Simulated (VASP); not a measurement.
All values below come from PBE GGA, VASP's PBE PAW potentials (set 64) (plane waves; VASP 6.6.1).

The input files of a VASP run:

### INCAR
```
! general
SYSTEM = BN
PREC   = Accurate
ENCUT  = 520   ! plane-wave cut-off (eV)
LREAL  = F   ! projection in real space or not
LASPH  = T

! electronic loop
EDIFF  = 1E-6
NELM   = 100
ALGO   = Normal   ! blocked Davidson

! smearing
ISMEAR = 0
SIGMA  = 0.05

! functional
GGA    = PE

! ions
IBRION = 2
NSW    = 40
ISIF   = 2
EDIFFG = -0.01

! output
LWAVE  = F
LCHARG = F
```

**POSCAR**
```
BN
1
    1.2520000000    -2.1685280000     0.0000000000
    1.2520000000     2.1685280000     0.0000000000
    0.0000000000     0.0000000000     6.6600000000
B N
2 2
Direct
  0.3697277651   0.7261188803   0.2500000000
  0.6666670000   0.3333330000   0.7500000000
  0.6666670000   0.3333330000   0.2500000000
  0.3333330000   0.6666670000   0.7500000000
```

### KPOINTS
```
Automatic mesh
0
Gamma
8 8 3
0 0 0
```

POTCAR, in this order: B N (PBE.64 set). Program: vasp_std.

What VASP printed:

File OUTCAR:
```
 ion  position               nearest neighbor table
   1  0.370  0.726  0.250-   3 1.32   3 1.50   3 1.53
   2  0.667  0.333  0.750-   4 1.45   4 1.45   4 1.45
   3  0.667  0.333  0.250-   1 1.32   1 1.50   1 1.53
   4  0.333  0.667  0.750-   2 1.45   2 1.45   2 1.45
  LATTYP: Found a hexagonal cell.
 ALAT       =     2.5040003368
 C/A-ratio  =     2.6597440512
 Subroutine PRICEL returns:
 Original cell was already a primitive cell.
 Subroutine GETGRP returns: Found  2 space group operations
The static configuration has the point symmetry C_1 .
 The point group associated with its full space group is C_1h.
The dynamic configuration has the point symmetry C_1 .
 Subroutine INISYM returns: Found  2 space group operations
 Subroutine IBZKPT returns following result:
 Found     68 irreducible k-points:

 Following reciprocal coordinates:
            Coordinates               Weight
  0.000000  0.000000  0.000000      1.000000
  0.125000 -0.000000  0.000000      2.000000
 -0.000000  0.125000  0.000000      2.000000
 -0.125000  0.125000  0.000000      2.000000
  0.250000 -0.000000  0.000000      2.000000
 -0.000000  0.250000  0.000000      2.000000
 -0.250000  0.250000  0.000000      2.000000
  0.375000  0.000000  0.000000      2.000000
  0.000000  0.375000  0.000000      2.000000
 -0.375000  0.375000  0.000000      2.000000
  0.500000 -0.000000  0.000000      1.000000
 -0.000000  0.500000  0.000000      1.000000
  0.500000  0.500000  0.000000      1.000000
  0.125000  0.125000  0.000000      2.000000
 -0.125000  0.250000  0.000000      2.000000
 -0.250000  0.125000  0.000000      2.000000
  0.250000  0.125000  0.000000      2.000000
 -0.125000  0.375000  0.000000      2.000000
 -0.375000  0.250000  0.000000      2.000000
 -0.250000  0.375000  0.000000      2.000000
  0.125000  0.250000  0.000000      2.000000
  0.375000 -0.125000  0.000000      2.000000
  0.375000  0.125000  0.000000      2.000000
 -0.125000  0.500000  0.000000      2.000000
  0.500000  0.375000  0.000000      2.000000
 -0.375000  0.500000  0.000000      2.000000
  0.125000  0.375000  0.000000      2.000000
  0.500000 -0.125000  0.000000      2.000000
  0.250000  0.250000  0.000000      2.000000
 -0.250000  0.500000  0.000000      2.000000
  0.500000  0.250000  0.000000      2.000000
  0.375000  0.250000  0.000000      2.000000
 -0.250000 -0.375000  0.000000      2.000000
  0.375000  0.375000  0.000000      2.000000
  0.000000  0.000000  0.333333      2.000000
  0.125000 -0.000000  0.333333      4.000000
 -0.000000  0.125000  0.333333      4.000000
 -0.125000  0.125000  0.333333      4.000000
  0.250000 -0.000000  0.333333      4.000000
 -0.000000  0.250000  0.333333      4.000000
   k-points           NKPTS =     68   k-points in BZ     NKDIM =     68   number of bands    NBANDS=     12
   number of dos      NEDOS =    301   number of ions     NIONS =      4
   total plane-waves  NPLWV =  20000
   dimension x,y,z NGX =    20 NGY =   20 NGZ =   50
   dimension x,y,z NGXF=    40 NGYF=   40 NGZF=  100
   ions per type =               2   2
   PREC   = accura    normal or accurate (medium, high low for compatibility)
   ISTART =      0    job   : 0-new  1-cont  2-samecut
   ICHARG =      2    charge: 1-file 2-atom 10-const
   ISPIN  =      1    spin polarized calculation?
   LNONCOLLINEAR =      F non collinear calculations
   LSORBIT =      F    spin-orbit coupling
   INIWAV =      1    electr: 0-lowe 1-rand  2-diag
   ENCUT  =  520.0 eV  38.22 Ry    6.18 a.u.   4.66  4.66 12.38*2*pi/ulx,y,z
   NELM   =    100;   NELMIN=  2; NELMDL= -5     # of ELM steps
...
```

OSZICAR:
```
...
DAV:   7    -0.348386034890E+02    0.30295E+00   -0.50494E-01  2056   0.641E+00    0.317E+00
DAV:   8    -0.347588966549E+02    0.79707E-01   -0.28166E-01  2016   0.421E+00    0.376E-01
DAV:   9    -0.347568267547E+02    0.20699E-02   -0.11835E-02  1940   0.105E+00    0.196E-01
DAV:  10    -0.347576842378E+02   -0.85748E-03   -0.12146E-03  1996   0.324E-01    0.441E-02
DAV:  11    -0.347577919844E+02   -0.10775E-03   -0.12644E-04  2064   0.107E-01    0.267E-02
DAV:  12    -0.347578214074E+02   -0.29423E-04   -0.35891E-05  1952   0.540E-02    0.502E-03
DAV:  13    -0.347578230866E+02   -0.16793E-05   -0.18600E-06  1952   0.139E-02    0.161E-03
DAV:  14    -0.347578232704E+02   -0.18372E-06   -0.21110E-07  1240   0.425E-03
   1 F= -.34757823E+02 E0= -.34757823E+02  d E =-.347578E+02
       N       E                     dE             d eps       ncg     rms          rms(c)
DAV:   1    -0.316133593441E+02    0.31445E+01   -0.45974E+02  1800   0.177E+02    0.573E+00
DAV:   2    -0.329073328138E+02   -0.12940E+01   -0.17455E+01  1980   0.261E+01    0.306E+00
DAV:   3    -0.327336912761E+02    0.17364E+00   -0.37107E-01  1864   0.495E+00    0.135E+00
DAV:   4    -0.327135388461E+02    0.20152E-01   -0.67555E-02  1992   0.213E+00    0.430E-01
DAV:   5    -0.327147001275E+02   -0.11613E-02   -0.60503E-03  1960   0.599E-01    0.171E-01
DAV:   6    -0.327146561138E+02    0.44014E-04   -0.51323E-04  1896   0.214E-01    0.184E-02
DAV:   7    -0.327146599708E+02   -0.38570E-05   -0.57803E-05  2024   0.601E-02    0.821E-03
DAV:   8    -0.327146601275E+02   -0.15675E-06   -0.22359E-06  1892   0.150E-02
   2 F= -.32714660E+02 E0= -.32714660E+02  d E =0.204316E+01
       N       E                     dE             d eps       ncg     rms          rms(c)
DAV:   1    -0.342379751816E+02   -0.15233E+01   -0.76966E+01  1632   0.669E+01    0.215E+00
DAV:   2    -0.342754415329E+02   -0.37466E-01   -0.12357E+00  2008   0.877E+00    0.117E+00
DAV:   3    -0.342602490222E+02    0.15193E-01   -0.25414E-02  2020   0.145E+00    0.712E-01
DAV:   4    -0.342556163013E+02    0.46327E-02   -0.17710E-02  2028   0.114E+00    0.121E-01
DAV:   5    -0.342557172818E+02   -0.10098E-03   -0.24811E-03  2008   0.419E-01    0.716E-02
DAV:   6    -0.342557108540E+02    0.64279E-05   -0.66127E-05  2108   0.757E-02    0.401E-02
DAV:   7    -0.342557077061E+02    0.31479E-05   -0.31899E-05  2120   0.483E-02    0.716E-03
DAV:   8    -0.342557074098E+02    0.29625E-06   -0.11917E-06  1592   0.142E-02
   3 F= -.34255707E+02 E0= -.34255707E+02  d E =0.502116E+00
       N       E                     dE             d eps       ncg     rms          rms(c)
DAV:   1    -0.350840654731E+02   -0.82836E+00   -0.41497E+01  1672   0.495E+01    0.160E+00
DAV:   2    -0.350990567649E+02   -0.14991E-01   -0.57676E-01  2108   0.644E+00    0.926E-01
DAV:   3    -0.350840917097E+02    0.14965E-01   -0.23349E-02  2040   0.149E+00    0.415E-01
DAV:   4    -0.350824461669E+02    0.16455E-02   -0.10305E-02  2088   0.894E-01    0.100E-01
DAV:   5    -0.350825025230E+02   -0.56356E-04   -0.95402E-04  2028   0.303E-01    0.331E-02
DAV:   6    -0.350824918433E+02    0.10680E-04   -0.38741E-05  2072   0.618E-02    0.186E-02
DAV:   7    -0.350824911530E+02    0.69030E-06   -0.93492E-06  2096   0.251E-02
   4 F= -.35082491E+02 E0= -.35082491E+02  d E =-.324668E+00
       N       E                     dE             d eps       ncg     rms          rms(c)
DAV:   1    -0.351492763935E+02   -0.66785E-01   -0.83804E+00  1868   0.234E+01    0.771E-01
DAV:   2    -0.351515154357E+02   -0.22390E-02   -0.12120E-01  2052   0.281E+00    0.442E-01
DAV:   3    -0.351471492018E+02    0.43662E-02   -0.10202E-02  1992   0.102E+00    0.961E-02
DAV:   4    -0.351472560316E+02   -0.10683E-03   -0.16135E-03  2076   0.351E-01    0.584E-02
DAV:   5    -0.351472519980E+02    0.40336E-05   -0.33076E-05  1992   0.567E-02    0.343E-02
DAV:   6    -0.351472481865E+02    0.38115E-05   -0.10257E-05  2096   0.339E-02    0.353E-03
DAV:   7    -0.351472483611E+02   -0.17460E-06   -0.19925E-06  1740   0.125E-02
   5 F= -.35147248E+02 E0= -.35147248E+02  d E =-.389425E+00
       N       E                     dE             d eps       ncg     rms          rms(c)
DAV:   1    -0.351531201167E+02   -0.58719E-02   -0.47260E-01  1908   0.606E+00    0.191E-01
DAV:   2    -0.351531323306E+02   -0.12214E-04   -0.57362E-03  2084   0.746E-01    0.110E-01
DAV:   3    -0.351528506525E+02    0.28168E-03   -0.54096E-04  2016   0.250E-01    0.251E-02
DAV:   4    -0.351528548983E+02   -0.42459E-05   -0.10136E-04  2096   0.904E-02    0.120E-02
DAV:   5    -0.351528547996E+02    0.98701E-07   -0.22408E-06  1880   0.149E-02
   6 F= -.35152855E+02 E0= -.35152855E+02  d E =-.395032E+00
       N       E                     dE             d eps       ncg     rms          rms(c)
DAV:   1    -0.351528914096E+02   -0.36511E-04   -0.98540E-03  1880   0.901E-01    0.277E-02
DAV:   2    -0.351528910987E+02    0.31090E-06   -0.11728E-04  2092   0.110E-01    0.160E-02
DAV:   3    -0.351528851571E+02    0.59416E-05   -0.11097E-05  1988   0.361E-02    0.370E-03
DAV:   4    -0.351528852669E+02   -0.10979E-06   -0.23709E-06  1704   0.135E-02
   7 F= -.35152885E+02 E0= -.35152885E+02  d E =-.395062E+00
       N       E                     dE             d eps       ncg     rms          rms(c)
DAV:   1    -0.351465651763E+02    0.63200E-02   -0.11633E+00  1872   0.981E+00    0.293E-01
DAV:   2    -0.351468981960E+02   -0.33302E-03   -0.16615E-02  2052   0.121E+00    0.174E-01
DAV:   3    -0.351462148938E+02    0.68330E-03   -0.12626E-03  2036   0.366E-01    0.452E-02
DAV:   4    -0.351462190853E+02   -0.41915E-05   -0.29157E-04  2100   0.149E-01    0.189E-02
DAV:   5    -0.351462185614E+02    0.52391E-06   -0.93962E-06  1992   0.299E-02
   8 F= -.35146219E+02 E0= -.35146219E+02  d E =0.666671E-02
       N       E                     dE             d eps       ncg     rms          rms(c)
DAV:   1    -0.351546355344E+02   -0.84164E-02   -0.57026E-01  1864   0.661E+00    0.205E-01
DAV:   2    -0.351547117687E+02   -0.76234E-04   -0.74117E-03  2072   0.881E-01    0.121E-01
DAV:   3    -0.351543765326E+02    0.33524E-03   -0.63414E-04  2028   0.277E-01    0.295E-02
DAV:   4    -0.351543817175E+02   -0.51849E-05   -0.14366E-04  2084   0.109E-01    0.136E-02
DAV:   5    -0.351543813258E+02    0.39169E-06   -0.37392E-06  1952   0.204E-02
   9 F= -.35154381E+02 E0= -.35154381E+02  d E =-.149606E-02
       N       E                     dE             d eps       ncg     rms          rms(c)
DAV:   1    -0.351543807234E+02    0.99409E-06   -0.38077E-05  1912   0.578E-02    0.178E-03
DAV:   2    -0.351543807000E+02    0.23389E-07   -0.36448E-07  1068   0.689E-03
  10 F= -.35154381E+02 E0= -.35154381E+02  d E =-.149543E-02
       N       E                     dE             d eps       ncg     rms          rms(c)
DAV:   1    -0.351543570166E+02    0.23707E-04   -0.49018E-03  1908   0.663E-01    0.198E-02
DAV:   2    -0.351543608313E+02   -0.38147E-05   -0.91153E-05  2088   0.970E-02    0.121E-02
DAV:   3    -0.351543576718E+02    0.31596E-05   -0.40859E-06  1960   0.233E-02    0.440E-03
DAV:   4    -0.351543574925E+02    0.17931E-06   -0.19442E-06  1484   0.132E-02
  11 F= -.35154357E+02 E0= -.35154357E+02  d E =0.232075E-04
       N       E                     dE             d eps       ncg     rms          rms(c)
DAV:   1    -0.351543902838E+02   -0.32612E-04   -0.20632E-03  1900   0.429E-01    0.125E-02
DAV:   2    -0.351543917991E+02   -0.15153E-05   -0.38363E-05  2080   0.634E-02    0.782E-03
DAV:   3    -0.351543904569E+02    0.13422E-05   -0.15981E-06  1328   0.151E-02    0.293E-03
DAV:   4    -0.351543903902E+02    0.66632E-07   -0.10301E-06  1060   0.977E-03
  12 F= -.35154390E+02 E0= -.35154390E+02  d E =-.969021E-05
```

File OUTCAR:
```
------------------------ aborting loop because EDIFF is reached ----------------------------------------
  FORCE on cell =-STRESS in cart. coord.  units (eV):
  Direction    XX          YY          ZZ          XY          YZ          ZX
  --------------------------------------------------------------------------------------
  Total        0.8395179      0.8433433      0.6125049     -0.0103529      0.0000000      0.0000000
  in kB       37.1934934     37.3629681     27.1360439     -0.4586664      0.0000000      0.0000000
  external PRESSURE =      33.8975018 kB  Pullay stress =       0.0000000 kB
  volume of cell :       36.16
      direct lattice vectors                 reciprocal lattice vectors
     1.252000000 -2.168528000  0.000000000     0.399361022 -0.230571152  0.000000000
     1.252000000  2.168528000  0.000000000     0.399361022  0.230571152  0.000000000
     0.000000000  0.000000000  6.660000000     0.000000000  0.000000000  0.150150150
  FREE ENERGIE OF THE ION-ELECTRON SYSTEM (eV)
  ---------------------------------------------------
  free  energy   TOTEN  =       -35.1543903902 eV

  energy  without entropy=      -35.1543903902  energy(sigma->0) =      -35.15439039

 reached required accuracy - stopping structural energy minimisation
```
(Selected blocks of OUTCAR.)

File CONTCAR:
```
BN
   1.00000000000000
     1.2520000000000000   -2.1685279999999998    0.0000000000000000
     1.2520000000000000    2.1685279999999998    0.0000000000000000
     0.0000000000000000    0.0000000000000000    6.6600000000000001
  B               N
     2     2
Direct
     0.3514810756236969    0.6963693164585886    0.2500000000000000
     0.6666806998180045    0.3333557393073877    0.7500000000000000
     0.6848739566216768    0.3630210038372123    0.2500000000000000
     0.3333590330366203    0.6667058206968139    0.7500000000000000
```

The compound is BN in the hex structure. This run relaxes the ions in a fixed cell. Symmetry was kept, so distortions that lower it aren't found.
